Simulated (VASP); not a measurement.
All values below come from PBE GGA, VASP's PBE PAW potentials (set 64) (plane waves; VASP).

Input for VASP

KPOINTS:
```
Automatic
0
G
  6 6 4
```

**INCAR**
```
# general
SYSTEM  = Te
PREC    = Accurate
ENCUT   = 480   # plane-wave cut-off (eV)
LREAL   = .False.   # projection in real space or not
LASPH   = .True.   # aspherical one-centre terms

# electronic loop
EDIFF   = 1E-7   # SCF stop (eV)
NELM    = 100
ALGO    = Normal
LMAXMIX = 4

# smearing
ISMEAR  = 0
SIGMA   = 0.05   # width (eV)

# functional
GGA     = PE

# ions
ISIF    = 2   # forces and stress, cell fixed

# output
LWAVE   = .False.
LCHARG  = .False.
```

### POSCAR
```
Te
1
    2.2664896697    -3.9256749470     0.0000000000
    2.2664896697     3.9256749470     0.0000000000
    0.0000000000     0.0000000000     5.9454442499
Te
3
Direct
  0.0000000000   0.2671591244   0.6834866010
  0.7328408756   0.7328408756   0.0000000000
  0.2671591244   0.0000000000   0.3333330000
```

POTCAR, in this order: Te (PBE.64 set). Program: vasp_std.

Output

OSZICAR:
```
       N       E                     dE             d eps       ncg     rms          rms(c)
DAV:   1     0.757672553894E+02    0.75767E+02   -0.62018E+03  1976   0.103E+03
DAV:   2    -0.396998703045E+01   -0.79737E+02   -0.76530E+02  2567   0.149E+02
DAV:   3    -0.932003783581E+01   -0.53501E+01   -0.53083E+01  2401   0.445E+01
DAV:   4    -0.942395113216E+01   -0.10391E+00   -0.10378E+00  2501   0.746E+00
DAV:   5    -0.942555808521E+01   -0.16070E-02   -0.16069E-02  2394   0.888E-01    0.115E+01
DAV:   6    -0.940500801251E+01    0.20550E-01   -0.28053E-02  2126   0.117E+00    0.729E+00
DAV:   7    -0.940266249503E+01    0.23455E-02   -0.48060E-02  2076   0.151E+00    0.311E-01
DAV:   8    -0.940221875555E+01    0.44374E-03   -0.54824E-03  2041   0.483E-01    0.284E-01
DAV:   9    -0.940206238697E+01    0.15637E-03   -0.55340E-04  2341   0.154E-01    0.111E-01
DAV:  10    -0.940210342000E+01   -0.41033E-04   -0.11898E-04  2031   0.720E-02    0.132E-02
DAV:  11    -0.940210565819E+01   -0.22382E-05   -0.71654E-06  2166   0.181E-02    0.632E-03
DAV:  12    -0.940210616609E+01   -0.50790E-06   -0.10754E-06  2051   0.723E-03    0.430E-03
DAV:  13    -0.940210633532E+01   -0.16922E-06   -0.29988E-07  2063   0.366E-03    0.660E-04
DAV:  14    -0.940210635125E+01   -0.15937E-07   -0.32942E-08  1453   0.128E-03
   1 F= -.94021064E+01 E0= -.94020716E+01  d E =-.694969E-04
```

### OUTCAR
```
------------------------ aborting loop because EDIFF is reached ----------------------------------------
  FORCE on cell =-STRESS in cart. coord.  units (eV):
  Direction    XX          YY          ZZ          XY          YZ          ZX
  --------------------------------------------------------------------------------------
  Total        0.3032380     -0.1389545      0.1107780      0.1475915     -0.5329700     -0.3380934
  in kB        4.5921051     -2.1042673      1.6775743      2.2350613     -8.0710678     -5.1199409
  external PRESSURE =       1.3884707 kB  Pullay stress =       0.0000000 kB
  volume of cell :      105.80
      direct lattice vectors                 reciprocal lattice vectors
     2.266489670 -3.925674947  0.000000000     0.220605462 -0.127366633  0.000000000
     2.266489670  3.925674947  0.000000000     0.220605462  0.127366633  0.000000000
     0.000000000  0.000000000  5.945444250     0.000000000  0.000000000  0.168196010
 POSITION                                       TOTAL-FORCE (eV/Angst)
 -----------------------------------------------------------------------------------
      0.60551      1.04878      4.06363         0.092426      0.010846     -0.499046
      3.32195      0.00000      0.00000        -0.098599     -0.050478      0.282052
      0.60551     -1.04878      1.98181         0.006173      0.039632      0.216995
 -----------------------------------------------------------------------------------
    total drift:                                0.000009      0.000017     -0.000043
  FREE ENERGIE OF THE ION-ELECTRON SYSTEM (eV)
  ---------------------------------------------------
  free  energy   TOTEN  =        -9.4021063513 eV

  energy  without entropy=       -9.4020368544  energy(sigma->0) =       -9.40207160
```
(Selected blocks of OUTCAR.)

The compound is Te in the trig structure. This cell was strained or had an atom moved on purpose.
